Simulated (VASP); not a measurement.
Mg$_{3}$Sb$_{2}$ (a-la2o3): the band gap from VASP (plane waves, PAW) at several levels of theory. Gaps are without spin-orbit coupling. Each level names its cell: its own relaxed one, PBE's, or the starting one. A gap is the smallest over the k-mesh and a band path; SCAN and r2SCAN have the 6×6×4 mesh alone, which misses the low conduction-band point that PBE's path finds between L and M, so their gaps may be somewhat too wide. The true conduction-band minimum of this compound lies off the symmetry lines, so the other gaps may be slightly too wide as well, and their small differences shouldn't be read as a ranking.

```json
[
 {"level": "LDA (own cell)", "band gap (eV)": "0.14"},
 {"level": "PBE (own cell)", "band gap (eV)": "0.19"},
 {"level": "PBEsol (own cell)", "band gap (eV)": "0.16"},
 {"level": "SCAN (own cell)", "band gap (eV)": "0.44"},
 {"level": "r2SCAN (own cell)", "band gap (eV)": "0.56"}
]
```

The cell of the LDA (own cell) run:

```xyz
5
Lattice="2.2514 -3.8995 0.0000 2.2514 3.8995 0.0000 0.0000 0.0000 7.1039" Properties=species:S:1:pos:R:3 pbc="T T T"
Mg     4.5028     0.0000     0.0000
Mg     2.2514     1.2998     4.4943
Mg     2.2514    -1.2998     2.6096
Sb     2.2514     1.2998     1.5922
Sb     2.2514    -1.2998     5.5116
```

Only levels that ran to the end are used. Left out are those held back, those with too coarse a band path, GW runs whose mesh misses a band edge, hybrids' fits of cells that aren't cubic and levels without matching references; a question may draw on a part of the rest.

The compound is Mg3Sb2 in the a-la2o3 structure.
